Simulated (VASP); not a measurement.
VASP runs on Sr2Ga (space group Fd-3m) share one base input (PBE GGA, plane waves, VASP's PBE PAW potentials (set 64)) and change the settings named in each case.

KPOINTS:
```
Automatic mesh
0
Gamma
3 3 3
0 0 0
```

### POSCAR
```
Sr2Ga
1
    0.0000000000     5.3147540000     5.3147540000
    5.3147540000     0.0000000000     5.3147540000
    5.3147540000     5.3147540000     0.0000000000
Sr Ga
4 2
Direct
  0.1250000000   0.1250000000   0.1250000000
  0.6250000000   0.1250000000   0.1250000000
  0.1250000000   0.6250000000   0.1250000000
  0.1250000000   0.1250000000   0.6250000000
  0.7500000000   0.7500000000   0.7500000000
  0.5000000000   0.5000000000   0.5000000000
```

INCAR:
```
# general
SYSTEM  = Sr2Ga
PREC    = Accurate
ENCUT   = 300
LREAL   = .FALSE.
LASPH   = .TRUE.

# electronic loop
EDIFF   = 1E-6
NELM    = 100
ALGO    = Normal
LMAXMIX = 4

# smearing
ISMEAR  = 0
SIGMA   = 0.272

# functional
GGA     = PE

# ions
ISIF    = 2

# output
LWAVE   = .FALSE.
LCHARG  = .FALSE.
```

POTCAR, in this order: Sr_sv Ga_d (PBE.64 set). Program: vasp_std.

| change | E(σ→0) (eV/atom) | pressure (GPa) | −TS (eV) |
|---|---|---|---|
| base run | -1.5365 | -1.05 | -0.3422 |
| GGA = PS | -1.7415 | -1.71 | -0.3374 |
| GGA_COMPAT = .FALSE., LNONCOLLINEAR = .TRUE., LSORBIT = .TRUE., MAGMOM = 0.0 0.0 0.0 0.0 0.0 0.0 0.0 0.0 0.0 0.0 0.0 0.0 0.0 0.0 0.0 0.0 0.0 0.0, program vasp_ncl | -1.5964 | -1.05 | (withheld) |
| KPOINTS 1×1×1 Γ-centred mesh | -1.4298 | -4.45 | -0.4995 |

Complete the blanks.

- GGA_COMPAT = .FALSE., LNONCOLLINEAR = .TRUE., LSORBIT = .TRUE., MAGMOM = 0.0 0.0 0.0 0.0 0.0 0.0 0.0 0.0 0.0 0.0 0.0 0.0 0.0 0.0 0.0 0.0 0.0 0.0, program vasp_ncl, −TS (eV): -0.3420

Energies of different potentials or functionals have different zeros.  At 300 eV the pressure can carry a Pulay error.

Left out are runs that ran out of time, are held back, or changed the cell or the kind of run, fixed moments of cells without a moment, rows past the twelfth, gaps on odd meshes, pressures of charged cells and columns that move by less than the noise.

The structure was generated: Sr2Ga was put into an ordered model structure (Fd-3m), which need not be its known phase. The cell was not relaxed at this level.
